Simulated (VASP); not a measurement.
All values below come from PBEsol GGA, VASP's PBE PAW potentials (set 64) (plane waves; VASP).

VASP ran on this input.

### POSCAR
```
ZnCl2
3.6498950
  1.0000000698   0.0000000000   0.0000000000
  0.0000000000   1.0000000698   0.0000000000
  0.0000000000   0.0000000000   2.9989049884
Zn Cl
2 4
Cartesian
  0.0000000000   0.0000000000   0.0000000000
  0.5000000349   0.5000000349   1.4994524942
  0.5000000349   0.0000000000   0.3702128035
  0.5000000349   0.0000000000   1.8696652977
  0.0000000000   0.5000000349   1.1292396908
  0.0000000000   0.5000000349   2.6286921850
```

**INCAR**
```
! general
SYSTEM    =  ZnCl2
PREC      =  Accurate
ENCUT     =  400
LREAL     =  F
LASPH     =  T

! electronic loop
EDIFF     =  1E-8
NELM      =  100
ALGO      =  Normal
LMAXMIX   =  4

! smearing
ISMEAR    =  0
SIGMA     =  0.01

! functional
GGA       =  PS

! ions
IBRION    =  8
NSW       =  1

! output
LWAVE     =  F
LCHARG    =  F

! other
LEPSILON  =  T
```

### KPOINTS
```
Automatic mesh
0
Gamma
6 6 2
0 0 0
```

POTCAR, in this order: Zn Cl (PBE.64 set). Program: vasp_std.

The run wrote:

### OUTCAR
```


 HEAD OF MICROSCOPIC STATIC DIELECTRIC TENSOR (INDEPENDENT PARTICLE, excluding Hartree and local field effects)
 ------------------------------------------------------
           3.557713     0.000000     0.000000
           0.000000     3.557713     0.000000
           0.000000     0.000000     3.519113
 ------------------------------------------------------

 MACROSCOPIC STATIC DIELECTRIC TENSOR (including local field effects in DFT)
 ------------------------------------------------------
           3.250954     0.000000     0.000000
           0.000000     3.250954     0.000000
           0.000000     0.000000     2.910890
 ------------------------------------------------------

 PIEZOELECTRIC TENSOR (including local field effects)  for field in x, y, z        (e  Angst)
          XX          YY          ZZ          XY          YZ          ZX
  --------------------------------------------------------------------------------
  x    -0.00000     0.00000    -0.00000     0.00000     0.00000     0.00000
  y     0.00000     0.00000     0.00000     0.00000     0.00000     0.00000
  z     0.00000     0.00000     0.00000     0.00000     0.00000     0.00000

 PIEZOELECTRIC TENSOR (including local field effects)  for field in x, y, z        (C/m^2)
          XX          YY          ZZ          XY          YZ          ZX
  --------------------------------------------------------------------------------
  x    -0.00000     0.00000    -0.00000     0.00000     0.00000     0.00000
  y     0.00000     0.00000     0.00000     0.00000     0.00000     0.00000
  z     0.00000     0.00000     0.00000     0.00000     0.00000     0.00000

 BORN EFFECTIVE CHARGES (including local field effects) (in |e|, cummulative output)
 ---------------------------------------------------------------------------------
 ion    1
    1     2.15821     0.00000     0.00000
    2     0.00000     2.15821     0.00000
    3     0.00000     0.00000     1.43884
 ion    2
    1     2.15821     0.00000    -0.00000
    2     0.00000     2.15821    -0.00000
    3     0.00000     0.00000     1.43884
 ion    3
    1    -1.62780     0.00000     0.00000
    2     0.00000    -0.53041     0.00000
    3     0.00000     0.00000    -0.71942
 ion    4
    1    -0.53041     0.00000     0.00000
    2     0.00000    -1.62780    -0.00000
    3     0.00000     0.00000    -0.71942
 ion    5
    1    -1.62780     0.00000     0.00000
    2     0.00000    -0.53041    -0.00000
    3     0.00000     0.00000    -0.71942
 ion    6
    1    -0.53041     0.00000     0.00000
    2     0.00000    -1.62780     0.00000
    3     0.00000     0.00000    -0.71942
```
(Selected blocks of OUTCAR.)

Without a dispersion term in the relaxation, distances and binding between the weakly bound layers, chains or molecules are unreliable, and so is what depends on them.

The structure comes from a computed database's ZnCl2 entry (P4_2/nmc); how it stands against other phases isn't given here. It was relaxed first.
